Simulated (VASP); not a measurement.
B2C:

```xyz
6
Lattice="2.4830 0.0000 0.0000 -1.2415 2.1504 0.0000 0.0000 0.0000 8.5668" Properties=species:S:1:pos:R:3 pbc="T T T"
B     0.0000    1.4336    3.3796
B     1.2415    0.7168    5.1872
B     1.2415    0.7168    7.6630
B     0.0000    1.4336    0.9038
C     0.0000    1.4336    6.4251
C     1.2415    0.7168    2.1417
```

The cell was built by a generator and needn't be a form met in nature.

| Property | Result |
| --- | --- |
| Program | VASP 6.6.1 |
| Task | relaxation of cell and atoms |
| Functional | PBE |
| Potentials or basis | VASP PAW PBE potentials, release 64 (B, C) |
| Cutoff | 520 eV |
| k mesh | 8 × 8 × 2 |
| Occupations | gaussian, width 0.15 eV |
| Spin | no spin polarisation |

At the start: pressure -29.8 GPa; volume 7.62 Å³/atom.

Question: How do energy, volume and symmetry change on relaxing?

Answer: Over 16 steps the energy falls by 775.5 meV/atom and the volume is 7.15 Å³/atom (-6.2 %); space group P6_3/mmc (No. 194, to 0.05 Å).

The path:
```
step  energy change (eV)  largest force (eV/Å)  pressure (GPa)  volume (Å³)
   1              0.0000                1.8623          -29.79        45.74
   2             -2.8050                2.6196           19.33        36.72
   3             -3.0822                1.6283           53.65        33.69
   4             -2.2872                6.3415           71.55        33.58
   5             -3.4303                0.4110           56.52        33.69
   6             -4.2463                0.4609           17.34        37.28
   7             -4.3560                0.9418           -2.92        40.07
   8             -4.3624                0.8593            0.35        39.55
   9             -4.4019                0.3416            0.96        39.82
  10             -4.4082                0.0230            1.50        39.98
  11             -4.4492                0.0705            1.59        40.33
  12             -4.5852                0.0260            1.83        41.36
  13             -4.5889                1.0941            4.98        43.35
  14             -4.6346                0.6354            3.19        42.48
  15             -4.6128                0.7389           -3.15        43.57
  16             -4.6529                0.0555            0.44        42.92
```

Final structure:
```
CELL_PARAMETERS angstrom
2.57349 0.00000 0.00000
-1.28674 2.22871 0.00000
0.00000 0.00000 7.48262
ATOMIC_POSITIONS crystal
B 0.33333 0.66667 0.36053
B 0.66667 0.33333 0.63947
B 0.66667 0.33333 0.86053
B 0.33333 0.66667 0.13947
C 0.33333 0.66667 0.75000
C 0.66667 0.33333 0.25000
```

Caveat: the k mesh is coarse (spacing up to 0.37 Å⁻¹), so the values aren't converged; the relaxation stopped at a loose force limit of 0.08 eV/Å, so its end isn't a converged minimum.

Run time: the PBE cell relaxation behind this (6 atoms in its input) needed 58 s of wall time on 2 MPI ranks of AMD EPYC 7R13 (Zen 3). The command was `mpirun -np 2 vasp_std > vasp.out`. The host was shared with other jobs.
